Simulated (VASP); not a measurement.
All values below come from PBE GGA + U (Dudarev), VASP's PBE PAW potentials (set 64) (plane waves; VASP 6.6.1).

The input files of a VASP run:

POSCAR:
```
HfS2
1
    3.6051180000     0.0000000000     0.0000000000
   -1.8025600000     3.1221240000     0.0000000000
    0.0000000000     0.0000000000    16.9379160000
Hf S
1 2
Direct
  0.0000000000   0.0000000000   0.5000000000
  0.3333330000   0.6666670000   0.5867260000
  0.6666670000   0.3333330000   0.4132740000
```

### INCAR
```
ALGO  =  Normal
EDIFF  =  1E-6
ENCUT  =  300
GGA  =  PE
ISIF  =  2
ISMEAR  =  -1
LASPH  =  .TRUE.
LCHARG  =  .FALSE.
LDAU  =  .TRUE.
LDAUJ  =  0 0
LDAUL  =  2 -1
LDAUTYPE  =  2
LDAUU  =  2.0 0
LMAXMIX  =  6
LREAL  =  .FALSE.
LWAVE  =  .FALSE.
NELM  =  100
PREC  =  Accurate
SIGMA  =  0.1
SYSTEM  =  HfS2
```

KPOINTS:
```
Automatic mesh
0
Gamma
11 11 1
0 0 0
```

POTCAR, in this order: Hf_pv S (PBE.64 set). Program: vasp_std.

The cell holds a wide vacuum, so values per volume refer to the whole cell.

Q: Estimate the energy per atom (σ→0).

A: 
```json
{
 "energy per atom (σ→0)": "-7.244 eV/atom"
}
```

File OSZICAR:
```
...
DAV:  16    -0.217310733195E+02   -0.26810E-04   -0.84496E-06   654   0.923E-03    0.239E-02
DAV:  17    -0.217311239847E+02   -0.50665E-04   -0.24335E-06   592   0.711E-03    0.139E-02
DAV:  18    -0.217311677836E+02   -0.43799E-04   -0.30864E-06   543   0.628E-03    0.155E-02
DAV:  19    -0.217311792839E+02   -0.11500E-04   -0.67244E-07   520   0.354E-03    0.543E-03
DAV:  20    -0.217311836254E+02   -0.43415E-05   -0.33015E-07   478   0.250E-03    0.939E-04
DAV:  21    -0.217311850513E+02   -0.14259E-05   -0.78399E-08   506   0.112E-03    0.304E-04
DAV:  22    -0.217311853009E+02   -0.24965E-06   -0.98610E-09   408   0.459E-04
   1 F= -.21731185E+02 E0= -.21731122E+02  d E =-.126765E-03
```

The cell is a sheet with vacuum, built from a generated structure.
